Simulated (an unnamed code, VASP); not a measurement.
# MgGa3As3S: VASP beside the unnamed code, part 2 of 2

Aim: how closely do two programs agree when they are given the same cell, functional and k mesh? The cell is generated by rule, not measured, and may not be a known phase. The cell is taken from a series of runs on this material, whose earlier steps may have relaxed, scaled, displaced or heated it; both programs get it as it stands.

VASP 6.6.1 and the unnamed code.

So far: Set-up; the unnamed code: relaxation of cell and atoms, LDA.

## (3) VASP: relaxation of cell and atoms, LDA

Level of this step: LDA; plane waves and PAW (As, Ga_d, Mg, S); invented cell (VASP).

The same cell, functional (in two slightly different forms), mesh and smearing now go to VASP, with its own data sets.

Lines of VASP's logs that name or quote its potential files are left out.

INCAR

```
SYSTEM = MgGa3As3S
PREC = Accurate
ENCUT = 600
EDIFF = 1E-07
NELM = 120
ISMEAR = 0
SIGMA = 0.1
LREAL = .FALSE.
ALGO = Normal
GGA = PW92
NBANDS = 39
LORBIT = 11
LWAVE = .FALSE.
LCHARG = .FALSE.
ISIF = 3
IBRION = 2
NSW = 80
EDIFFG = -0.005
LASPH = .TRUE.
GGA_COMPAT = .FALSE.
NELMIN = 4
KPAR = 2
```

POSCAR

```
MgGa3As3S
1.0
    2.8026050000      2.8026050000      0.0000000000
   -2.8289490000      2.8289490000      0.0000000000
    0.0000000000      0.0000000000     11.2210570000
As Ga Mg S
3 3 1 1
Direct
    0.5000000000      0.0000000000      0.1226019973
    0.0000000000      0.5000000000      0.3708409110
    0.5000000000      0.0000000000      0.6182461242
    0.0000000000      0.0000000000      0.0023989719
    0.5000000000      0.5000000000      0.2491169058
    0.0000000000      0.0000000000      0.4983718557
    0.5000000000      0.5000000000      0.7520258564
    0.0000000000      0.5000000000      0.8863972440
```

KPOINTS

```
Automatic mesh
0
Gamma
10 10 4
0 0 0
```

PAW data sets: As, Ga_d, Mg and S (LDA family, release 64).

Started as:

```sh
mpirun -np 2 vasp_std
```

Numbers of over 12 decimals in the logs are rounded to 6 here.

Log:

```text
[banner, memory and clock lines left out]
running    2 mpi-ranks, on    1 nodes
 distrk:  each k-point on    1 cores,    2 groups
 distr:  one band on    1 cores,    1 groups

 POSCAR found type information on POSCAR AsGaMgS
 POSCAR found :  4 types and       8 ions
|                                                                             |
|               ----> ADVICE to this user running VASP <----                  |
|                                                                             |
|     You enforced a specific xc type in the INCAR file but a different       |
|     [... a line on the potential file left out ...]
|     I HOPE YOU KNOW WHAT YOU ARE DOING!                                     |
|                                                                             |

 LDA part: xc-table for (Slater(with rela. corr.)+PW92), standard interpolation
 POSCAR, INCAR and KPOINTS ok, starting setup
 FFT: planning ... GRIDC
 FFT: planning ... GRID_SOFT
 FFT: planning ... GRID
 WAVECAR not read
 entering main loop
       N       E                     dE             d eps       ncg     rms          rms(c)
DAV:   1     0.543840554891E+03    0.54384E+03   -0.30071E+04  9175   0.224E+03
DAV:   2     0.471508196409E+02   -0.49669E+03   -0.47513E+03  9255   0.590E+02
DAV:   3    -0.337051012576E+02   -0.80856E+02   -0.78393E+02  9856   0.164E+02
DAV:   4    -0.386401969934E+02   -0.49351E+01   -0.49067E+01 11106   0.425E+01
DAV:   5    -0.387485649013E+02   -0.10837E+00   -0.10829E+00 10660   0.604E+00    0.751E+00
DAV:   6    -0.375049169189E+02    0.12436E+01   -0.18339E+00 11692   0.195E+01    0.479E+00
DAV:   7    -0.373032121200E+02    0.20170E+00   -0.16190E+00 10338   0.683E+00    0.178E+00
DAV:   8    -0.372918838630E+02    0.11328E-01   -0.44510E-01 10590   0.633E+00    0.611E-01
DAV:   9    -0.372827350316E+02    0.91488E-02   -0.34402E-02 11031   0.199E+00    0.167E-01
DAV:  10    -0.372826859195E+02    0.49112E-04   -0.82717E-03 13505   0.691E-01    0.109E-01
DAV:  11    -0.372826521353E+02    0.33784E-04   -0.19727E-03 10121   0.316E-01    0.592E-02
DAV:  12    -0.372826437068E+02    0.84285E-05   -0.18575E-04 10393   0.859E-02    0.190E-02
DAV:  13    -0.372826423602E+02    0.13465E-05   -0.35572E-05 11958   0.592E-02    0.772E-03
DAV:  14    -0.372826423366E+02    0.23655E-07   -0.78819E-06 10699   0.191E-02    0.318E-03
DAV:  15    -0.372826424759E+02   -0.13932E-06   -0.91452E-07 10714   0.976E-03    0.199E-03
DAV:  16    -0.372826423833E+02    0.92621E-07   -0.39657E-07  9313   0.604E-03
   1 F= -.37282642E+02 E0= -.37280386E+02  d E =-.372826E+02
[... from here on, the cycles between the ionic steps are left out ...]
   2 F= -.37283091E+02 E0= -.37280894E+02  d E =-.448817E-03
   3 F= -.37283205E+02 E0= -.37281053E+02  d E =-.562310E-03
   4 F= -.37283427E+02 E0= -.37281335E+02  d E =-.222678E-03
   5 F= -.37283439E+02 E0= -.37281358E+02  d E =-.233980E-03
   6 F= -.37283434E+02 E0= -.37281376E+02  d E =-.229546E-03
   7 F= -.37283441E+02 E0= -.37281366E+02  d E =-.236372E-03
   8 F= -.37283440E+02 E0= -.37281373E+02  d E =-.235331E-03
   9 F= -.37283441E+02 E0= -.37281370E+02  d E =-.236531E-03
  10 F= -.37283518E+02 E0= -.37281453E+02  d E =-.772529E-04
  11 F= -.37283536E+02 E0= -.37281475E+02  d E =-.945798E-04
  12 F= -.37283537E+02 E0= -.37281477E+02  d E =-.959930E-04
 curvature:  -1.81 expect dE=-0.468E-04 dE for cont linesearch -0.389E-08
 trial: gam= 0.24320 g(F)=  0.192E-04 g(S)=  0.662E-05 ort = 0.546E-06 (trialstep = 0.141E+01)
 search vector abs. value=  0.343E-04
 bond charge predicted
       N       E                     dE             d eps       ncg     rms          rms(c)
DAV:   1    -0.372835609749E+02   -0.23750E-04   -0.89251E-03 10309   0.455E-01    0.366E-02
DAV:   2    -0.372835687656E+02   -0.77907E-05   -0.31025E-04 12010   0.126E-01    0.192E-02
DAV:   3    -0.372835614851E+02    0.72805E-05   -0.16090E-05 11686   0.276E-02    0.905E-03
DAV:   4    -0.372835601172E+02    0.13679E-05   -0.41370E-06 12401   0.132E-02    0.233E-03
DAV:   5    -0.372835601179E+02   -0.72578E-09   -0.75088E-07  9601   0.627E-03
  13 F= -.37283560E+02 E0= -.37281490E+02  d E =-.229009E-04
 trial-energy change:   -0.000023  1 .order   -0.000022   -0.000037   -0.000008
 step:   1.7328(harm=  1.7913)  dis= 0.00098  next Energy=   -37.283561 (dE=-0.238E-04)
 reached required accuracy - stopping structural energy minimisation
```

Parts of OUTCAR (step 3):

```text
ion  position               nearest neighbor table
   1  0.500  0.000  0.123-   4 2.40   4 2.40   5 2.45   5 2.45
   2  0.000  0.500  0.371-   5 2.41   5 2.41   6 2.46   6 2.46
   3  0.500  0.000  0.618-   6 2.40   6 2.40   7 2.50   7 2.50
   4  0.000  0.000  0.002-   8 2.39   8 2.39   1 2.40   1 2.40
   5  0.500  0.500  0.249-   2 2.41   2 2.41   1 2.45   1 2.45
   6  0.000  0.000  0.498-   3 2.40   3 2.40   2 2.46   2 2.46
   7  0.500  0.500  0.752-   8 2.49   8 2.49   3 2.50   3 2.50
   8  0.000  0.500  0.886-   4 2.39   4 2.39   7 2.49   7 2.49

  LATTYP: Found a simple orthorhombic cell.
 ALAT       =     3.9634820010
 B/A-ratio  =     1.0093998262
 C/A-ratio  =     2.8311108761

 Subroutine GETGRP returns: Found  4 space group operations
 (whereof  4 operations were pure point group operations)

The static configuration has the point symmetry C_2v.

 Found    108 irreducible k-points:

   k-points           NKPTS =    108   k-points in BZ     NKDIM =    108   number of bands    NBANDS=     39

   dimension x,y,z NGX =    32 NGY =   32 NGZ =   90
   dimension x,y,z NGXF=    64 NGYF=   64 NGZF=  180

   ENCUT  =  600.0 eV  44.10 Ry    6.64 a.u.   7.92  7.99 22.41*2*pi/ulx,y,z

   NELECT =      62.0000    total number of electrons

 k-points in reciprocal lattice and weights: Automatic mesh
   0.00000000  0.00000000  0.00000000       0.003
   0.10000000  0.00000000  0.00000000       0.005
   0.20000000  0.00000000  0.00000000       0.005
   0.30000000  0.00000000  0.00000000       0.005
   0.40000000  0.00000000  0.00000000       0.005
   0.50000000  0.00000000  0.00000000       0.003
   0.00000000  0.10000000  0.00000000       0.005
   0.10000000  0.10000000  0.00000000       0.010
   0.20000000  0.10000000  0.00000000       0.010
[...]
0.40000000  0.50000000  0.50000000       0.005
   0.50000000  0.50000000  0.50000000       0.003

 average (electrostatic) potential at core
       1 -54.2205       2 -53.7632       3 -52.8747       4 -68.3560       5 -67.7218
       6 -67.2977       7 -37.4275       8 -88.8560

 E-fermi :   4.0917

 k-point     1 :       0.0000    0.0000    0.0000
  band No.  band energies     occupation
    ...
     28       2.4215      2.00000
     29       3.1133      2.00000
     30       3.4129      2.00000
     31       3.8889      1.99588
     32       4.0292      1.62350
     33       4.9434      0.00000
     34       5.1544      0.00000
     35       5.8958      0.00000
     36       6.2004      0.00000
     37       6.7829      0.00000
    ...

 k-point     2 :       0.1000    0.0000    0.0000
  band No.  band energies     occupation
    ...
     27       1.9149      2.00000
     28       2.4040      2.00000
     29       2.4630      2.00000
     30       3.1623      2.00000
     31       4.0351      1.57654
     32       4.3009      0.00310
     33       5.3407      0.00000
     34       5.6679      0.00000
     35       6.0035      0.00000
     36       6.6934      0.00000
    ...

 k-point     3 :       0.2000    0.0000    0.0000
  band No.  band energies     occupation
    ...
     27       1.6419      2.00000
     28       1.7501      2.00000
     29       2.5716      2.00000
     30       2.8237      2.00000
     31       4.0430      1.50963
     32       4.5070      0.00000
     33       5.5754      0.00000
     34       5.9533      0.00000
     35       7.0461      0.00000
     36       7.3639      0.00000
    ...

  Total       -0.0059841     -0.0059841     -0.0221460      0.0000349      0.0000000      0.0000000
  in kB       -0.0539183     -0.0539183     -0.1995412      0.0003141      0.0000000      0.0000000
  external PRESSURE =      -0.1024593 kB  Pullay stress =       0.0000000 kB

  energy-cutoff  :      600.00
  volume of cell :      177.82
      direct lattice vectors                 reciprocal lattice vectors
     2.800734207  2.800734207  0.000000000     0.178524616  0.178524616  0.000000000
    -2.828993698  2.828993698  0.000000000    -0.176741292  0.176741292  0.000000000
     0.000000000  0.000000000 11.221216364     0.000000000  0.000000000  0.089116899

 POSITION                                       TOTAL-FORCE (eV/Angst)
 -----------------------------------------------------------------------------------
      1.40037      1.40037      1.37305         0.000000      0.000000     -0.003417
     -1.41450      1.41450      4.16738         0.000000      0.000000     -0.002760
      1.40037      1.40037      6.94573         0.000000      0.000000     -0.000785
      0.00000      0.00000      0.01956         0.000000      0.000000      0.000200
     -0.01413      2.81486      2.79605        -0.000000     -0.000000      0.003079
      0.00000      0.00000      5.60185         0.000000      0.000000      0.001940
     -0.01413      2.81486      8.42977         0.000000      0.000000      0.004399
     -1.41450      1.41450      9.94086         0.000000      0.000000     -0.002656
 -----------------------------------------------------------------------------------
    total drift:                                0.000000      0.000000     -0.000139

  FREE ENERGIE OF THE ION-ELECTRON SYSTEM (eV)
  ---------------------------------------------------
  free  energy   TOTEN  =       -37.2835601179 eV

  energy  without entropy=      -37.2794205786  energy(sigma->0) =      -37.28149035

 reached required accuracy - stopping structural energy minimisation

 total charge
# of ion       s       p       d       tot
------------------------------------------
    1        1.220   1.610   0.033   2.863
    2        1.222   1.597   0.033   2.852
    3        1.211   1.675   0.021   2.906
    4        0.893   0.755  10.015  11.662
    5        0.899   0.825   9.996  11.720
    6        0.891   0.815  10.002  11.709
    7        0.197   0.165   0.035   0.396
    8        1.329   2.417   0.000   3.746
--------------------------------------------------
tot          7.861   9.859  30.134  47.854

[... 3 further parts left out ...]
```

CONTCAR:

```
MgGa3As3S
   1.00000000000000
     2.8007342069082570    2.8007342069082570    0.0000000000000000
    -2.8289936977779622    2.8289936977779622    0.0000000000000000
     0.0000000000000000    0.0000000000000000   11.2212163644100151
  As              Ga              Mg              S
     3     3     1     1
Direct
     0.5000000000000000    0.0000000000000000    0.1223621282152650
     0.0000000000000000    0.5000000000000000    0.3713839523197564
     0.5000000000000000    0.0000000000000000    0.6189823293393373
     0.0000000000000000    0.0000000000000000    0.0017426964831859
     0.5000000000000000    0.5000000000000000    0.2491754048139261
     0.0000000000000000    0.0000000000000000    0.4992194919700348
     0.5000000000000000    0.5000000000000000    0.7512353655959859
     0.0000000000000000    0.5000000000000000    0.8858984975625170
```

The run keeps the 4 symmetry operations of its start, so it cannot find a distortion of lower symmetry.

## (4) Side by side

Known differences besides the potentials themselves: the data sets hold 100 valence electrons in the unnamed code (on its default PAW (the set named soft_2) files) and 62 in VASP; the cutoff is 420 eV in the unnamed code and 600 eV in VASP; VASP's log shows a relativistic correction to its local exchange, the unnamed code's none; the unnamed code adds a Pulay correction to the stress that steers its cell, VASP none. Total energies have different zeros and are not compared.

Compared:

```csv
quantity,unnamed code,VASP,difference
volume (Å³),177.94,177.82,+0.07 %
"edge a after relaxation, in the typed setting (Å)",3.957,3.961,-0.09 %
"edge b after relaxation, in the typed setting (Å)",3.996,4.001,-0.11 %
"edge c after relaxation, in the typed setting (Å)",11.252,11.221,+0.27 %
```

## (5) What came out

* difference in edge c after relaxation, in the typed setting (relaxation of cell and atoms, LDA): 0.27 %

In words: The difference in edge c after relaxation, in the typed setting is 0.27 % (relaxation of cell and atoms, LDA), within the 1.2 % picked in this series as the mark of a large difference, as far as the stopping tolerances let one tell. The data sets hold unlike numbers of valence electrons (100 in the unnamed code and 62 in VASP), so part of the differences may come from the potentials. Such differences can come from data sets, numerical settings and the points named under the comparisons, not from the functional's error against experiment.

[Lines on the potential files, build, host, timing and source positions are cut from VASP's logs without a mark.]

[Logs are printed without paths, hosts, clocks, repeated set-up lines and the standing remarks that a program may print on its own settings, such as how far it seeks lower states.]

[Hosts, paths, dates, database ids (printed as entryN), source tags and the programs' standing remarks are cut or masked in the printed files.]

[VASP runs that did not converge can be left out without a line of their own.]
